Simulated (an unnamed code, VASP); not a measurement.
# Cross-check of TiC between VASP and the unnamed code, part 2 of 2

Wanted: the spread between two codes on one cell, functional and k mesh. The cell is generated by rule, not measured, and may not be a known phase. Of the first pair: The two relaxations start from unlike cells of this crystal (the structure described is the unnamed code's start), so only their ends are compared.

VASP 6.6.1 and the unnamed code.

So far: The starting structure; VASP: relaxation of cell and atoms, PBEsol, pair 1; the unnamed code: relaxation of cell and atoms, PBEsol, pair 1; Comparison.

## (5) the unnamed code: relaxation of cell and atoms, PBEsol, pair 2

Level of this step: the unnamed code beside VASP: Kohn-Sham DFT, plane waves, PBEsol (unnamed code).

The relaxed volume is the usual yardstick between codes: in a stiff, nearly cubic crystal its relative difference is about their pressure difference at one cell divided by the bulk modulus. Its start cell is another than that of the pair before, and may be another structure of the material.

The cell is taken from a series of runs on this material, whose earlier steps may have relaxed, scaled, displaced or heated it; both programs get it as it stands.

Input file input.yaml:

```yaml
crystal:
  lattice:
    - [3.0106312102, 3.0097e-06, 0.0]
    - [-1.5053182116, 2.6072816046, 0.0]
    - [0.0, 0.0, 5.3431871817]
  atoms:
    - { symbol: Ti, position: [0.0, 0.0, 0.0] }
    - { symbol: Ti, position: [0.0, 0.0, 0.5] }
    - { symbol: C, position: [0.3333333333, 0.6666666667, 0.25] }
    - { symbol: C, position: [0.6666666667, 0.3333333333, 0.75] }
kpoints:
  mp_grid: { grid: [15, 15, 8] }
hamiltonian:
  xc: pbesol
scf:
  occupations: { method: gaussian, width: 0.1 }
output:
  forces: true
  stress: true
  eigenvalues: true
  write_density: true
  write_potential: true
  elf: true
  volumetric_format: npy
relax:
  adjacent_minimum: "off"
  f_tol: 0.005
  max_steps: 80
  cell: { stress_tol: 0.05 }
```

Command:

```sh
$ dft run input.yaml --threads 4 --pin off --max-ram 7168MiB --backend cpu --events-out ev --progress --plain --runs-dir out
```

Numbers of over 12 decimals in the logs are rounded to 6 here.

What it wrote:

```text
[...]
Crystal: 4 atoms, lattice volume = 41.942 Å³
Basis set: ecut = 420 eV, 809 PW (Γ), exchange–correlation on 48×48×72 points (8 copies of the dense FFT grid, shifted against one another)
Bands: 20, of which v1, the nominal top of the filled ones, is band 16 counted from 1 (15 counted from 0)
Symmetry: 24 space group operations
[...]
k-points: 135 of 1800
[...]
--- Relaxed structure (3 steps of the walk, 2 accepted, 1 SCFs on fresh bases) ---
[...]
cell:  # Å, volume = 41.9572 Å³
    - [3.011878, 3.010960138292667e-6, 0.0]
    - [-1.505942, 2.608362, 0.0]
    - [0.0, 0.0, 5.340732]
  atoms:
    - { symbol: Ti, position: [0, 0, 0.0] }
    - { symbol: Ti, position: [0, 0, 0.500000] }
    - { symbol: C, position: [0.333333, 0.666667, 0.250000] }
    - { symbol: C, position: [0.666667, 0.333333, 0.75] }
[key lines of the parts left out:]
SCF converged after 8 iterations
Free energy (F): -5442.980550 eV
Fermi energy:    13.891120 eV
P = ⅓ Tr σ = 0.0176 GPa (0.176 kbar)
```

Elapsed: 6.4 s, on 4 threads of Arm Neoverse V2, shared host; peak memory 0.42 GiB.

## (6) VASP: relaxation of cell and atoms, PBEsol, pair 2

The same cell, functional, mesh and smearing now go to VASP, with its own data sets.

Input file INCAR:

```
SYSTEM = TiC
PREC = Accurate
ENCUT = 600
EDIFF = 1E-07
NELM = 120
ISMEAR = 0
SIGMA = 0.1
LREAL = .FALSE.
ALGO = Normal
GGA = PS
NBANDS = 22
LASPH = .TRUE.
LORBIT = 11
LWAVE = .FALSE.
LCHARG = .FALSE.
ISIF = 3
IBRION = 2
NSW = 80
EDIFFG = -0.005
GGA_COMPAT = .FALSE.
NELMIN = 4
```

Input file POSCAR:

```
TiC
1.0
    3.0106310000      0.0000030000      0.0000000000
   -1.5053180000      2.6072820000      0.0000000000
    0.0000000000      0.0000000000      5.3431870000
Ti C
2 2
Direct
    0.0000000000      0.0000000000      0.0000000000
    0.0000000000      0.0000000000      0.5000000000
    0.3333333333      0.6666666667      0.2500000000
    0.6666666667      0.3333333333      0.7500000000
```

Input file KPOINTS:

```
Automatic mesh
0
Gamma
15 15 8
0 0 0
```

PAW data sets: Ti_sv and C (PBE family, release 64).

Command:

```sh
$ mpirun -np 1 vasp_std
```

What it wrote:

```text
[banner, memory and clock lines left out]
running    1 mpi-ranks, on    1 nodes
[...]
[... a notice as in an earlier step ...]

 LDA part: xc-table for (Slater+PW92), standard interpolation
 POSCAR, INCAR and KPOINTS ok, starting setup
[...]
entering main loop
       N       E                     dE             d eps       ncg     rms          rms(c)
DAV:   1     0.366096997241E+03    0.36610E+03   -0.17442E+04  5940   0.194E+03
DAV:   2    -0.400053689596E+00   -0.36650E+03   -0.35331E+03  6024   0.521E+02
DAV:   3    -0.465654648782E+02   -0.46165E+02   -0.43800E+02 10446   0.154E+02
DAV:   4    -0.486462257440E+02   -0.20808E+01   -0.20736E+01  7494   0.317E+01
[...]
DAV:  13    -0.377559654810E+02    0.87882E-05   -0.31413E-05  7488   0.651E-02    0.209E-02
DAV:  14    -0.377559619437E+02    0.35373E-05   -0.22540E-05  7726   0.336E-02    0.358E-03
DAV:  15    -0.377559620138E+02   -0.70098E-07   -0.60335E-07  6032   0.786E-03
   1 F= -.37755962E+02 E0= -.37753931E+02  d E =-.377560E+02
[... from here on, the cycles between the ionic steps are left out ...]
   2 F= -.37755954E+02 E0= -.37753930E+02  d E =0.819055E-05
   3 F= -.37756007E+02 E0= -.37753980E+02  d E =-.453978E-04
   4 F= -.37756009E+02 E0= -.37753987E+02  d E =-.128787E-05
   5 F= -.37756013E+02 E0= -.37753989E+02  d E =-.580000E-05
[...]
reached required accuracy - stopping structural energy minimisation
```

Parts of OUTCAR (step 6):

```text
  Total        0.0020926      0.0020926      0.0051409      0.0000000      0.0000000      0.0000000
  in kB        0.0798753      0.0798754      0.1962272      0.0000000      0.0000000      0.0000000
  external PRESSURE =       0.1186593 kB  Pullay stress =       0.0000000 kB

 POSITION                                       TOTAL-FORCE (eV/Angst)
 -----------------------------------------------------------------------------------
      0.00000      0.00000     -0.00000        -0.000000     -0.000000      0.000000
      0.00000     -0.00000      2.67067        -0.000000     -0.000000      0.000000
     -0.00000      1.73918      1.33534         0.000000      0.000000     -0.000000
      1.50617      0.86959      4.00601         0.000000     -0.000000      0.000000
 -----------------------------------------------------------------------------------
    total drift:                               -0.000000      0.000000      0.000000

  FREE ENERGIE OF THE ION-ELECTRON SYSTEM (eV)
  ---------------------------------------------------
  free  energy   TOTEN  =       -37.7560132116 eV

  energy  without entropy=      -37.7519642427  energy(sigma->0) =      -37.75398873

[... 1 part as in an earlier step ...]

[... 3 further parts left out ...]
[key lines of the parts left out:]
E-fermi :   8.7610
```

## (7) Comparison

Both answers:

| quantity | unnamed code | VASP | difference |
| --- | --- | --- | --- |
| volume (Å³) | 41.96 | 41.98 | -0.04 % |
| edge a after relaxation, in the typed setting (Å) | 3.012 | 3.012 | -0.02 % |
| edge c after relaxation, in the typed setting (Å) | 5.341 | 5.341 | -0.01 % |

## (8) VASP: relaxation of cell and atoms, PBEsol, pair 3

The relaxed volume is the usual yardstick between codes: in a stiff, nearly cubic crystal its relative difference is about their pressure difference at one cell divided by the bulk modulus.

Edit INCAR of step 6 so:

```diff
@@ -5,4 +5,4 @@
 NELM = 120
-ISMEAR = 0
-SIGMA = 0.1
+ISMEAR = 1
+SIGMA = 0.15
 LREAL = .FALSE.
```

Input file POSCAR:

```
TiC
1.0
    3.0118780000      0.0000030000      0.0000000000
   -1.5059420000      2.6083620000      0.0000000000
    0.0000000000      0.0000000000      5.3407320000
Ti C
2 2
Direct
    0.0000000000      0.0000000000      0.0000000000
    0.0000000000      0.0000000000      0.5000000000
    0.3333333333      0.6666666667      0.2500000000
    0.6666666667      0.3333333333      0.7500000000
```

KPOINTS is that of step 6.

Command:

```sh
$ mpirun -np 1 vasp_std
```

What it wrote:

```text
[... set-up lines as in an earlier step ...]
 entering main loop
       N       E                     dE             d eps       ncg     rms          rms(c)
DAV:   1     0.365936707625E+03    0.36594E+03   -0.17447E+04  5940   0.194E+03
DAV:   2    -0.813215920578E+00   -0.36675E+03   -0.35315E+03  6102   0.520E+02
DAV:   3    -0.465582727559E+02   -0.45745E+02   -0.43491E+02 10560   0.153E+02
DAV:   4    -0.486433729606E+02   -0.20851E+01   -0.20777E+01  7478   0.317E+01
[...]
DAV:  13    -0.377538192605E+02    0.10059E-04   -0.32838E-05  7418   0.672E-02    0.200E-02
DAV:  14    -0.377538160391E+02    0.32214E-05   -0.20509E-05  7782   0.323E-02    0.341E-03
DAV:  15    -0.377538161026E+02   -0.63500E-07   -0.50454E-07  5824   0.695E-03
   1 F= -.37753816E+02 E0= -.37754040E+02  d E =-.377538E+02
[...]
N       E                     dE             d eps       ncg     rms          rms(c)
DAV:   1    -0.377544090388E+02   -0.59300E-03   -0.16073E-02  6936   0.162E+00    0.233E-01
[...]
DAV:   7    -0.377537866076E+02   -0.12244E-05   -0.31626E-06  9152   0.917E-03    0.251E-03
DAV:   8    -0.377537865270E+02    0.80555E-07   -0.21680E-07  5324   0.353E-03
   2 F= -.37753787E+02 E0= -.37754012E+02  d E =0.295756E-04
 trial-energy change:    0.000030  1 .order    0.000017   -0.000058    0.000092
 step:   0.2841(harm=  0.3873)  dis= 0.00000  next Energy=   -37.753824 (dE=-0.796E-05)
[...]
N       E                     dE             d eps       ncg     rms          rms(c)
DAV:   1    -0.377541367492E+02   -0.35014E-03   -0.82715E-03  6904   0.116E+00    0.167E-01
DAV:   2    -0.377539035878E+02    0.23316E-03   -0.26558E-03  7768   0.519E-01    0.625E-02
DAV:   3    -0.377538205845E+02    0.83003E-04   -0.43759E-04  7702   0.145E-01    0.301E-02
DAV:   4    -0.377538116898E+02    0.88947E-05   -0.11900E-04  8090   0.874E-02    0.133E-02
[...]
DAV:   8    -0.377538208506E+02   -0.21223E-06   -0.10218E-07  4262   0.257E-03    0.375E-04
DAV:   9    -0.377538209563E+02   -0.10575E-06   -0.49587E-08  3096   0.174E-03    0.298E-04
DAV:  10    -0.377538209501E+02    0.61864E-08   -0.20286E-08  3066   0.134E-03
   3 F= -.37753821E+02 E0= -.37754045E+02  d E =-.484753E-05
[...]
reached required accuracy - stopping structural energy minimisation
```

From OUTCAR (step 8):

```text
  Total        0.0020958      0.0020958     -0.0090417     -0.0000000      0.0000000      0.0000000
  in kB        0.0799989      0.0799989     -0.3451266     -0.0000000      0.0000000      0.0000000
  external PRESSURE =      -0.0617096 kB  Pullay stress =       0.0000000 kB

 POSITION                                       TOTAL-FORCE (eV/Angst)
 -----------------------------------------------------------------------------------
      0.00000      0.00000      0.00000        -0.000000     -0.000000     -0.000000
      0.00000      0.00000      2.67068         0.000000     -0.000000     -0.000000
     -0.00000      1.73916      1.33534         0.000000      0.000000      0.000000
      1.50616      0.86958      4.00602        -0.000000     -0.000000     -0.000000
 -----------------------------------------------------------------------------------
    total drift:                               -0.000000      0.000000      0.000000

  FREE ENERGIE OF THE ION-ELECTRON SYSTEM (eV)
  ---------------------------------------------------
  free  energy   TOTEN  =       -37.7538209501 eV

  energy  without entropy=      -37.7544935700  energy(sigma->0) =      -37.75404516

[... 2 parts as in an earlier step ...]

[... 2 further parts left out ...]
[key lines of the parts left out:]
E-fermi :   8.7691
```

## (9) the unnamed code: relaxation of cell and atoms, PBEsol, pair 3

The same cell, functional, mesh and smearing now go to the unnamed code, which takes its cutoff from its data sets.

The cell is taken from a series of runs on this material, whose earlier steps may have relaxed, scaled, displaced or heated it; both programs get it as it stands.

Input file input.yaml:

```yaml
crystal:
  lattice:
    - [3.0118782521, 3.011e-06, 0.0]
    - [-1.5059417336, 2.6083615739, 0.0]
    - [0.0, 0.0, 5.340732012]
  atoms:
    - { symbol: Ti, position: [0.0, 0.0, 0.0] }
    - { symbol: Ti, position: [0.0, 0.0, 0.5] }
    - { symbol: C, position: [0.3333333333, 0.6666666667, 0.25] }
    - { symbol: C, position: [0.6666666667, 0.3333333333, 0.75] }
kpoints:
  mp_grid: { grid: [15, 15, 8] }
hamiltonian:
  xc: pbesol
scf:
  occupations: { method: methfessel_paxton, width: 0.15 }
output:
  forces: true
  stress: true
  eigenvalues: true
relax:
  adjacent_minimum: "off"
  f_tol: 0.001
  max_steps: 60
  cell: { stress_tol: 0.01 }
```

Command:

```sh
$ dft run input.yaml --threads 4 --pin off --max-ram 7168MiB --backend cpu --events-out ev --progress --plain --runs-dir out
```

What it wrote:

```text
[...]
Crystal: 4 atoms, lattice volume = 41.957 Å³
Basis set: ecut = 420 eV, 809 PW (Γ), exchange–correlation on 48×48×72 points (8 copies of the dense FFT grid, shifted against one another)
Bands: 20, of which v1, the nominal top of the filled ones, is band 16 counted from 1 (15 counted from 0)
Symmetry: 24 space group operations
[...]
k-points: 135 of 1800
[...]
--- Relaxed structure (3 steps of the walk, 2 accepted, 1 SCFs on fresh bases) ---
[...]
cell:  # Å, volume = 41.9585 Å³
    - [3.011986, 3.011077738143996e-6, 0.0]
    - [-1.505996, 2.608455, 0.0]
    - [0.0, 0.0, 5.340519]
  atoms:
    - { symbol: Ti, position: [0, 0, 0.0] }
    - { symbol: Ti, position: [0, 0, 0.500000] }
    - { symbol: C, position: [0.333333, 0.666667, 0.250000] }
    - { symbol: C, position: [0.666667, 0.333333, 0.75] }
[key lines of the parts left out:]
SCF converged after 4 iterations
Free energy (F): -5442.978348 eV
Fermi energy:    13.898280 eV
P = ⅓ Tr σ = 0.0020 GPa (0.020 kbar)
```

Run time: 5.7 s. Hardware: 4 threads of Arm Neoverse V2, shared host; peak memory 0.42 GiB.

## (10) Side by side

The two programs side by side:

| quantity | unnamed code | VASP | difference |
| --- | --- | --- | --- |
| volume (Å³) | 41.96 | 41.97 | -0.04 % |
| edge a after relaxation, in the typed setting (Å) | 3.012 | 3.012 | -0.01 % |
| edge c after relaxation, in the typed setting (Å) | 5.340 | 5.341 | -0.02 % |

## (11) Results

```
difference in volume (relaxation of cell and atoms, PBEsol, pair 1) : -0.089 %
difference in volume (relaxation of cell and atoms, PBEsol, pair 2) : -0.043 %
difference in volume (relaxation of cell and atoms, PBEsol, pair 3) : -0.038 %
```

**Reading.** The difference in volume is -0.089 % (relaxation of cell and atoms, PBEsol, pair 1), within the 1.2 % picked in this series as the mark of a large difference, as far as the stopping tolerances let one tell. Such differences can come from data sets, numerical settings and the points named under the comparisons, not from the functional's error against experiment.

[Lines on the potential files, build, host, timing and source positions are cut from VASP's logs without a mark.]

[Logs are printed without paths, hosts, clocks, repeated set-up lines and the standing remarks that a program may print on its own settings, such as how far it seeks lower states.]

[Hosts, paths, dates, database ids (printed as entryN), source tags and the programs' standing remarks are cut or masked in the printed files.]

[VASP runs that did not converge can be left out without a line of their own.]
